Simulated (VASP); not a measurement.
Runs of VASP 6.6.1 on CrBr2. The structure is trigonal, space group P-3m1 (No. 164). Conventional cell: a = 3.935 Å, b = 3.935 Å, c = 6.347 Å, α = 90.00°, β = 90.00°, γ = 120.00°. Cr (site symmetry -3m) is surrounded by 6 Br at 2.78 Å. Around Br (site symmetry 3m) lie 3 Cr at 2.78 Å. Measurements of this composition are mostly on another form, of space group No. 12.

```csv
level,spin,U,fixed moment (μB),further INCAR settings,gap on the mesh (eV),pressure (GPa),moment (μB),largest force (eV/Å)
PBE,"collinear, ferromagnetic start",-,-,ALGO = Normal; EDIFF = 1e-06,none,(a),4.00,0.83
PBE,"collinear, zero start",-,-,ALGO = Normal; EDIFF = 1e-06,none,-9.1,(b),1.42
PBE+U,"collinear, random start",Cr d U = 7 eV,-,ALGO = Normal; EDIFF = 1e-07,none,-1.5,4.00,0.48
PBE+U,"collinear, ferromagnetic start",Cr d U = 7 eV,4,ALGO = Normal; EDIFF = 1e-06,-,-1.5,4.00,0.48
PBE+U,"collinear, ferromagnetic start",Cr d U = 7 eV,-,ALGO = Fast; EDIFF = 1e-06,none,-1.5,4.00,0.48
```

Alike in all rows: task single point; potentials or basis VASP PAW PBE potentials, release 64 (Cr_pv, Br); cell as given; k mesh 6 × 6 × 3; cutoff (eV) 520; smearing gaussian 0.05 eV.

Q: Estimate the missing entries.

A: (a) -3.7; (b) 0.00.

Caveats: this functional lacks dispersion, which binds the layers, so the pressure and a relaxed spacing across them are unreliable; semilocal functionals often make such compounds metallic where correlation or magnetic order opens a gap, which also shifts bond lengths (some runs); forces of over 1 eV/Å show positions far from the minimum, so gaps and moduli don't describe the material at rest (some runs); the total moment is fixed, so each spin has its own Fermi level (some runs).

A k mesh can miss the band edges, and the runs leave out spin-orbit coupling on Br.

A gap of «none» marks a metal or a gap under the smearing width.

Wall times with 3 atoms in the input: PBE single point (2 runs), 31 to 50 s each; PBE+U single point (3 runs), 40 to 53 s each. They ran on one MPI rank of Intel Xeon 6975P-C (Granite Rapids). Launch command: `mpirun -np 1 vasp_std > vasp.out`. The times give a sense of scale, and aren't a controlled comparison. The hosts were shared, so the times are rough.
